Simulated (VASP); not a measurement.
A convergence study with VASP on NaCl (rock salt): a few settings are varied, all else stays as given below, so the limit is that of these other settings. The cell's lengths are 1 % over those of the tabulated start and one atom is moved, so it is off equilibrium.

```
NaCl
1.0
    0.00000     2.84820     2.84820
    2.84820     0.00000     2.84820
    2.84820     2.84820     0.00000
Na Cl
1 1
Direct
  0.00000   0.00000   0.00000
  0.48936   0.51064   0.51064
```

The numbers are results of PBE GGA, VASP's PBE PAW potentials (set 64) (plane waves; VASP), not measurements. The last row used: 550 eV cut-off, 7×7×7 Γ-centred mesh, Gaussian smearing of 0.050 eV, potentials Na_pv Cl.

```tsv
setting	E (eV/atom)	pressure (GPa)	electronic steps
ALGO = Normal, EDIFF = 1E-2	-3.3879	0.06	8
ALGO = Normal, EDIFF = 1E-3	-3.3879	0.18	9
ALGO = Normal, EDIFF = 1E-4	-3.3879	0.07	9
ALGO = Normal, EDIFF = 1E-5	-3.3879	0.03	11
ALGO = Normal, EDIFF = 1E-6	-3.3879	0.02	12
ALGO = Normal, EDIFF = 1E-7	-3.3879	0.02	14
ALGO = Normal, EDIFF = 1E-8	-3.3879	0.02	15
ALGO = Normal, EDIFF = 1E-9	-3.3879	0.02	18
ALGO = Fast, EDIFF = 1E-2	-3.3891	0.65	8
ALGO = Fast, EDIFF = 1E-3	-3.3879	-0.20	10
ALGO = Fast, EDIFF = 1E-4	-3.3879	-0.20	11
ALGO = Fast, EDIFF = 1E-5	-3.3879	-0.13	12
ALGO = Fast, EDIFF = 1E-6	-3.3879	0.05	16
ALGO = Fast, EDIFF = 1E-7	-3.3879	0.01	19
ALGO = Fast, EDIFF = 1E-8	-3.3879	0.01	20
ALGO = Fast, EDIFF = 1E-9	-3.3879	0.02	24
ALGO = All, EDIFF = 1E-2	-3.3877	-0.56	10
ALGO = All, EDIFF = 1E-3	-3.3879	0.03	11
ALGO = All, EDIFF = 1E-4	-3.3879	0.03	12
ALGO = All, EDIFF = 1E-5	-3.3879	0.04	14
ALGO = All, EDIFF = 1E-6	-3.3879	0.02	15
ALGO = All, EDIFF = 1E-7	-3.3879	0.02	17
ALGO = All, EDIFF = 1E-8	-3.3879	0.02	19
ALGO = All, EDIFF = 1E-9	-3.3879	0.02	23
```

Left out are rungs that failed or repeat a setting and relaxations that didn't move; long series are thinned to 24 rows.

The compound is NaCl in the rock salt structure. The cell was not relaxed at this level, it is distorted from the ideal structure.
